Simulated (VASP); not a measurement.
Data:

```xyz
2
Lattice="0.0000 2.7196 2.7196 2.7196 0.0000 2.7196 2.7196 2.7196 0.0000" Properties=species:S:1:pos:R:3 pbc="T T T"
Ag     2.7196     2.7196     5.4393
Cl     2.7196     2.7196     2.7196
```

The numbers are results of PBEsol GGA, VASP's PBE PAW potentials (set 64) (plane waves; VASP 6.6.1), not measurements. Settings: 480 eV cut-off, 8×8×8 Γ-centred mesh, Gaussian smearing of 0.050 eV, potentials Ag Cl.

Stress in GPa, positive for a compressed cell; the cube axes lie along x, y and z, and the ions stay on their sites.

| strain | σxx | σyy | σzz |
|---|---|---|---|
| none | 0.18 | 0.18 | 0.18 |
| εyy = +2.0 % | -0.70 | -1.20 | -0.70 |
| εxx = -0.5 %, εyy = -0.5 %, εzz = -0.5 % | 1.09 | 1.09 | 1.09 |
| εxx = +1.0 %, εyy = +1.0 %, εzz = +1.0 % | -1.42 | -1.42 | -1.42 |

Q: Fit C11 and C12 to these rows, and predict the stress for εxx = +4.0 %, εyy = +4.0 %, εzz = +4.0 %.

A: Least squares on Δσ_i = −C11 ε_i − C12 (ε_j + ε_k) over all components shown gives C11 = 71 GPa and C12 = 46 GPa, and so σxx, σyy, σzz = -6.32, -6.32, -6.32 GPa. The run gave -4.81, -4.81, -4.81 GPa; the difference holds the non-linear terms and numerical noise.

Left out are shears, moved atoms, failed runs and, from the fit, strains over 2.5 %.

The compound is AgCl in the rock salt structure.
